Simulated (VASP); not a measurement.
Input:

```cif
data_Be2
_chemical_formula_sum 'Be2'
_space_group_name_H-M_alt 'P63/mmc'
_space_group_IT_number 194
_space_group_name_Hall '-P 6c 2c'
_cell_length_a 2.26671
_cell_length_b 2.26671
_cell_length_c 3.55749
_cell_angle_alpha 90.000
_cell_angle_beta 90.000
_cell_angle_gamma 120.000
loop_
_atom_site_label
_atom_site_type_symbol
_atom_site_symmetry_multiplicity
_atom_site_Wyckoff_symbol
_atom_site_fract_x
_atom_site_fract_y
_atom_site_fract_z
_atom_site_occupancy
Be1 Be 2 c 0.33333 0.66667 0.25000 1
```

All values below come from PBE GGA, VASP's PBE PAW potentials (set 64) (plane waves; VASP 6.6.1). Settings: 480 eV cut-off, 18×18×10 Γ-centred mesh, first-order Methfessel-Paxton smearing of 0.10 eV, potentials Be.

Each relaxation starts from this cell; other phases were not tried. The starting cell's shape is not fully relaxed: its mean pressure is near zero, but it is under 1.9 GPa of compression along c and 0.9 GPa of tension in the plane.

### Question
The cell is relaxed at 1 GPa. What happens?

### Answer
The volume per atom goes from 7.91 to 7.85 Å³ (-0.8 %), and the cell becomes a = 2.2548 Å, b = 2.2548 Å, c = 3.5664 Å, α = 90.00°, β = 90.00°, γ = 120.00°, space group P6_3/mmc. The slight growth of c comes from the release of the starting cell's uneven stress, not from the pressure.

### Question
The cell is relaxed at 30 GPa. What happens?

### Answer
The volume per atom goes from 7.91 to 6.60 Å³ (-16.6 %), and the cell becomes a = b = 2.124 Å, c = 3.379 Å, α = β = 90.00°, γ = 120.00°, space group P6_3/mmc.

Failed runs are left out, and for metals the shear rows, which the mesh's noise covers.

The compound is Be in the hcp structure.
